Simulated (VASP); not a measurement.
A convergence study with VASP on SiC (space group P6_3mc): one setting is varied, all else stays as given below, so the limit is that of these other settings. Each run relaxes cell and ions from the cell shown. The basis is that of the starting cell, so low cut-offs carry a Pulay error.

```xyz
4
Lattice="1.5354 -2.6594 0.0000 1.5354 2.6594 0.0000 0.0000 0.0000 5.0348" Properties=species:S:1:pos:R:3 pbc="T T T"
Si     1.5354    -0.8865     2.5174
Si     1.5354     0.8865     0.0000
C      1.5354    -0.8865     4.4055
C      1.5354     0.8865     1.8881
```

Computed with PBEsol GGA, VASP's PBE PAW potentials (set 64) (plane waves; VASP 6.6.1). The tightest run used: 800 eV cut-off, 9×9×5 Γ-centred mesh, Fermi-Dirac smearing of 0.050 eV, potentials Si C.

Gaps are read on the run's mesh, which can miss a band edge.

Q: The settings run are ENCUT = 200; ENCUT = 240; ENCUT = 280; ENCUT = 340; ENCUT = 400; ENCUT = 480; ENCUT = 600; ENCUT = 800. From which on does the relaxed volume stay within 0.1 Å³/atom of the tightest run?

A: From ENCUT = 400 on: it is off by 0.051 there and by no more than 0.1 in any finer run, while ENCUT = 340 is off by 0.180.
```csv
setting,relaxed volume (Å³/atom),E (eV/atom),gap on the mesh (eV),plane waves,difference judged (Å³/atom)
ENCUT = 200,9.398,-8.0470,1.779,276,0.952
ENCUT = 240,9.668,-7.9838,1.946,360,0.681
ENCUT = 280,9.905,-7.9530,1.993,458,0.444
ENCUT = 340,10.169,-7.9582,2.079,600,0.180
ENCUT = 400,10.299,-7.9570,2.099,762,0.051
ENCUT = 480,10.354,-7.9558,2.112,1002,0.004
ENCUT = 600,10.349,-7.9559,2.112,1392,0.001
ENCUT = 800,10.349,-7.9582,2.113,2133,0.000
```

Left out are rungs that failed or repeat a setting and relaxations that didn't move; long series are thinned to 24 rows.

The structure is a typed SiC crystal (space group no. 186).
